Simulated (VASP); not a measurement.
Consider the following.

```
CELL_PARAMETERS angstrom
      9.17585    -4.80660     0.00041
      9.17585     4.80660     0.00041
      6.65764     0.00000     7.93570
ATOMIC_POSITIONS crystal
  Al 0.42605 0.42333 0.42272
  Al 0.17600 0.17600 0.17600
  Al 0.07400 0.07400 0.07400
  Al 0.32400 0.32400 0.32400
  Al 0.42600 0.42600 0.92600
  Al 0.17600 0.17600 0.67600
  Al 0.07400 0.07400 0.57400
  Al 0.32517 0.31774 0.82638
  Al 0.42600 0.92600 0.42600
  Al 0.17600 0.67600 0.17600
  Al 0.07400 0.57400 0.07400
  Al 0.32400 0.82400 0.32400
  Al 0.42600 0.92600 0.92600
  Al 0.17289 0.67456 0.67656
  Al 0.07262 0.57484 0.57449
  Al 0.32400 0.82400 0.82400
  Al 0.92600 0.42600 0.42600
  Al 0.67600 0.17600 0.17600
  Al 0.57400 0.07400 0.07400
  Al 0.82400 0.32400 0.32400
  Al 0.92600 0.42600 0.92600
  Al 0.67600 0.17600 0.67600
  Al 0.57400 0.07400 0.57400
  Al 0.82400 0.32400 0.82400
  Al 0.92600 0.92600 0.42600
  Al 0.67600 0.67600 0.17600
  Al 0.57400 0.57400 0.07400
  Al 0.82400 0.82400 0.32400
  Al 0.92600 0.92600 0.92600
  Al 0.67600 0.67600 0.67600
  Al 0.57400 0.57400 0.57400
  Al 0.82400 0.82400 0.82400
  O  0.22200 0.02800 0.37500
  O  0.02800 0.37500 0.22200
  O  0.27800 0.47200 0.12500
  O  0.12500 0.27800 0.47200
  O  0.47200 0.12500 0.27800
  O  0.37500 0.22200 0.02800
  O  0.22200 0.02800 0.87500
  O  0.03229 0.36969 0.71765
  O  0.12795 0.27837 0.96640
  O  0.47322 0.12597 0.77688
  O  0.37217 0.22028 0.53353
  O  0.23065 0.52642 0.37224
  O  0.02800 0.87500 0.22200
  O  0.27800 0.97200 0.12500
  O  0.11917 0.78167 0.47168
  O  0.47490 0.62388 0.27191
  O  0.37500 0.72200 0.02800
  O  0.21818 0.53107 0.87337
  O  0.02800 0.87500 0.72200
  O  0.27800 0.97200 0.62500
  O  0.12500 0.77800 0.97200
  O  0.47200 0.62500 0.77800
  O  0.37224 0.72198 0.52988
  O  0.72200 0.02800 0.37500
  O  0.52800 0.37500 0.22200
  O  0.77800 0.47200 0.12500
  O  0.62881 0.27422 0.46570
  O  0.97200 0.12500 0.27800
  O  0.87500 0.22200 0.02800
  O  0.72200 0.02800 0.87500
  O  0.52468 0.38062 0.71746
  O  0.77800 0.47200 0.62500
  O  0.62500 0.27800 0.97200
  O  0.97200 0.12500 0.77800
  O  0.87500 0.22200 0.52800
  O  0.72200 0.52800 0.37500
  O  0.52800 0.87500 0.22200
  O  0.77800 0.97200 0.12500
  O  0.62500 0.77800 0.47200
  O  0.97200 0.62500 0.27800
  O  0.87500 0.72200 0.02800
  O  0.72200 0.52800 0.87500
  O  0.52800 0.87500 0.72200
  O  0.77800 0.97200 0.62500
  O  0.62500 0.77800 0.97200
  O  0.97200 0.62500 0.77800
  O  0.87500 0.72200 0.52800
```
Cell charge -1.

Calculation: PBE GGA, VASP's PBE PAW potentials (set 64) (plane waves; VASP 6.6.1). Numerical set-up: PREC = Normal, LREAL = Auto, ISYM = 0, NELECT = 379.0, EDIFF = 1E-5, 400 eV cut-off, 1×1×1 Γ-centred mesh, Gaussian smearing of 0.050 eV, potentials Al O. Starting moments (MAGMOM): 79*0.0127. The cell's moment is fixed (NUPDOWN = 1).

The cell is charged, with a uniform compensating background. The supercell is sampled at Γ alone, which is coarse: total energies, pressure and levels can be off, energies of defects by several tenths of an eV.

The ions are relaxed. Give the cell that the relaxation ends in.

```
CELL_PARAMETERS angstrom
      9.17585    -4.80660     0.00041
      9.17585     4.80660     0.00041
      6.65764     0.00000     7.93570
ATOMIC_POSITIONS crystal
  Al 0.41941 0.42740 0.43659
  Al 0.17830 0.17687 0.17327
  Al 0.07433 0.07363 0.07322
  Al 0.32499 0.32420 0.32337
  Al 0.42561 0.42481 0.92588
  Al 0.17630 0.17558 0.67583
  Al 0.07409 0.07410 0.57292
  Al 0.32239 0.33064 0.81234
  Al 0.42617 0.92659 0.42543
  Al 0.17617 0.67621 0.17555
  Al 0.07361 0.57373 0.07393
  Al 0.32449 0.82356 0.32338
  Al 0.42632 0.92589 0.92578
  Al 0.17503 0.67766 0.67639
  Al 0.07237 0.57466 0.57309
  Al 0.32420 0.82336 0.82359
  Al 0.92658 0.42565 0.42586
  Al 0.67565 0.17664 0.17601
  Al 0.57333 0.07418 0.07330
  Al 0.82407 0.32366 0.32345
  Al 0.92633 0.42541 0.92604
  Al 0.67604 0.17610 0.67589
  Al 0.57402 0.07373 0.57337
  Al 0.82343 0.32363 0.82404
  Al 0.92605 0.92607 0.42546
  Al 0.67637 0.67568 0.17604
  Al 0.57318 0.57166 0.07602
  Al 0.82330 0.82382 0.32358
  Al 0.92607 0.92655 0.92604
  Al 0.67565 0.67573 0.67649
  Al 0.57414 0.57374 0.57344
  Al 0.82383 0.82406 0.82385
  O  0.22182 0.02733 0.37466
  O  0.02861 0.37480 0.22092
  O  0.27730 0.47254 0.12471
  O  0.12568 0.27807 0.47112
  O  0.47144 0.12496 0.27837
  O  0.37567 0.22263 0.02657
  O  0.22196 0.02805 0.87454
  O  0.03074 0.37506 0.72060
  O  0.12569 0.27906 0.96966
  O  0.47196 0.12509 0.77700
  O  0.37440 0.22130 0.52948
  O  0.22126 0.52756 0.37598
  O  0.02872 0.87448 0.22200
  O  0.27858 0.97162 0.12450
  O  0.12659 0.77498 0.47277
  O  0.47105 0.62419 0.27959
  O  0.37512 0.72130 0.02854
  O  0.22200 0.52889 0.87347
  O  0.02805 0.87529 0.72133
  O  0.27862 0.97106 0.62450
  O  0.12493 0.77829 0.97130
  O  0.47171 0.62429 0.77828
  O  0.37469 0.71947 0.52874
  O  0.72182 0.02819 0.37472
  O  0.52749 0.37415 0.22279
  O  0.77842 0.47125 0.12481
  O  0.62484 0.27805 0.47212
  O  0.97239 0.12466 0.27747
  O  0.87541 0.22162 0.02750
  O  0.72167 0.02824 0.87453
  O  0.52835 0.37559 0.71996
  O  0.77889 0.47109 0.62499
  O  0.62500 0.27820 0.97109
  O  0.97183 0.12541 0.77775
  O  0.87503 0.22153 0.52794
  O  0.72204 0.52810 0.37464
  O  0.52818 0.87462 0.22189
  O  0.77810 0.97172 0.12481
  O  0.62440 0.77800 0.47171
  O  0.97157 0.62496 0.27818
  O  0.87534 0.72138 0.02747
  O  0.72259 0.52791 0.87476
  O  0.52852 0.87472 0.72150
  O  0.77906 0.97083 0.62465
  O  0.62533 0.77766 0.97180
  O  0.97477 0.62349 0.77657
  O  0.87457 0.72177 0.52812
```
Cell charge -1. The cell ends with 1.00 μB, on the first 30 sites 0.01 0.01 0.01 0.01 0.01 0.01 0.01 0.01 0.01 0.01 0.01 0.01 0.01 0.01 0.01 0.01 0.01 0.01 0.01 0.01 0.01 0.01 0.01 0.01 0.01 0.01 0.01 0.01 0.01 0.01 μB.

How much energy does the relaxation gain?

The energy (σ→0) changes by -5.3 meV/atom, in 12 ionic steps.

The cell is a supercell with a defect, built from Al2O3 (corundum): vac_O, charge -1. The unpaired electron isn't bound at the vacancy: its moment is spread thinly over the cell, as for an electron in the conduction band. The relaxed cell is thus close to a neutral vacancy plus a band electron, not a localized charge -1 centre.
